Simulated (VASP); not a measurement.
Si in VASP 6.6.1, relaxation

INCAR

```
NELM = 80
SIGMA = 0.02
LCHARG = .FALSE.
LREAL = .FALSE.
EDIFF = 1E-7
EDIFFG = -5E-3
ISIF = 3
IBRION = 2
LWAVE = .FALSE.
ENCUT = 600
GGA = PE
LASPH = .TRUE.
NSW = 30
PREC = Accurate
ISMEAR = -5
NBANDS = 11
```

KPOINTS

```
KPOINTS created by Atomic Simulation Environment
0
Gamma
1 1 2
0 0 0
```

POSCAR

```
Si
 1.0000000000000000
     0.0000000000000000    2.5634351951999998    2.5634351951999998
     2.5634351951999998    0.0000000000000000    2.5634351951999998
     2.5634351951999998    2.5634351951999998    0.0000000000000000
 Si
   2
Cartesian
  0.0000000000000000  0.0000000000000000  0.0000000000000000
  1.2817175975999999  1.2817175975999999  1.2817175975999999
```

The recommended PBE PAW datasets give the neutral cell 8 valence electrons.

Command

```
mpirun -np 1 vasp_std
```

Standard output (part)

```
POSCAR found type information on POSCAR Si
 POSCAR found :  1 types and       2 ions
 LDA part: xc-table for (Slater+PW92), standard interpolation
|     Your reciprocal lattice and k-lattice belong to different lattice       |
|     classes:                                                                |
|        The reciprocal lattice is body-centered cubic,                       |
|        whereas your k-lattice is rhombohedral (trigonal).                   |
|     Results are often still useful ...                                      |
|     EEEEEEE  RRRRRR   RRRRRR   OOOOOOO  RRRRRR      ###     ###     ###     |
|     E        R     R  R     R  O     O  R     R     ###     ###     ###     |
|     E        R     R  R     R  O     O  R     R     ###     ###     ###     |
|     EEEEE    RRRRRR   RRRRRR   O     O  RRRRRR       #       #       #      |
|     E        R    R   R    R   O     O  R    R      ###     ###     ###     |
|     EEEEEEE  R     R  R     R  OOOOOOO  R     R     ###     ###     ###     |
|     IBZKPT: tetrahedron method fails for NKPT<4. NKPT = 2                   |
|       ---->  I REFUSE TO CONTINUE WITH THIS SICK JOB ... BYE!!! <----       |
```

VASP stopped before the first electronic step.

Q: What is wrong with this input?

A: Tetrahedra on too few k points. VASP stopped before the first electronic step.

Cost: the VASP run behind this (2 atoms in its input) lasted 0.4 s of wall time on one MPI rank of Intel Xeon 6975P-C. The host was shared, so the time is rough.
